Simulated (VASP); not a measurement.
## PtBr2: single point with r2SCAN+U

PtBr2:

```
Pt Br
1.0
     3.47538   -2.13048    0.00000
     3.47538    2.13048    0.00000
    -0.00342    0.00000    4.90102
Pt Br
1 2
Direct
  0.00000 0.00000 0.00000
  0.68790 0.68790 0.28890
  0.31210 0.31210 0.71110
```

The cell comes from a database or a generator and needn't be the stable form of this composition.

- Program: VASP 6.6.1
- Task: single point
- Functional: r2SCAN
- Potentials or basis: VASP PAW PBE potentials, release 64 (Pt, Br)
- Cutoff: 520 eV
- k mesh: 5 × 5 × 4
- Occupations: gaussian, width 0.05 eV
- Spin: collinear spin, zero start
- Starting moments: [0.0, 0.0, 0.0] μB
- Hubbard terms: Pt d U = 3 eV
- Further INCAR settings: ALGO = Normal; EDIFF = 1e-06

```
Pressure                                              : -3.7 GPa
Largest force                                         : 1.604 eV/Å
Band gap on the k mesh                                : none (metal or under the smearing width)
Net moment                                            : 0.00 μB per cell
Valence electrons inside the program's atomic spheres : Pt 9.00; Br 4.81
```

Forces in eV/Å, atoms in the order of the input:
```
Pt   0.000  0.000  0.000
Br   0.258  0.000 -1.583
Br  -0.258  0.000  1.583
```

Stress tensor (GPa, compression positive):
```
-9.81  0.00  4.62
 0.00 -0.62  0.00
 4.62  0.00 -0.64
```

Levels at points of the mesh, in eV from the Fermi level:
Spin up:
```
           k point  band 10  band 11  band 12  band 13  band 14  band 15
(0.00, 0.00, 0.00)    -1.98    -1.46    -0.93     0.08     2.12     4.55
(0.00, 0.00, 0.50)    -2.89    -2.29     0.25     0.81     4.31     5.04
```
Spin down:
```
           k point  band 8  band 9  band 10  band 11  band 12  band 13  band 14  band 15  band 16
(0.00, 0.00, 0.00)   -2.83   -2.23    -1.98    -1.46    -0.93     0.08     2.12     4.55     6.86
(0.00, 0.00, 0.50)   -3.17   -3.15    -2.89    -2.29     0.25     0.81     4.31     5.04     7.08
```

Eigenvalues of the final occupation matrices:
| site | spin | trace | eigenvalues |
| --- | --- | --- | --- |
| site 1 d | 1 | 4.17 | 0.51 0.90 0.92 0.92 0.92 |
| site 1 d | 2 | 4.17 | 0.51 0.90 0.92 0.92 0.92 |

Run time: 3.4 min on 1 thread of Intel(R) Xeon(R) 6975P-C (Granite Rapids), on a shared host, peak memory 0.25 GiB.

Caveat: the PAW data sets were made with another functional, which shifts forces and pressure a little. Spin-orbit coupling is left out, which matters for the levels of Pt.
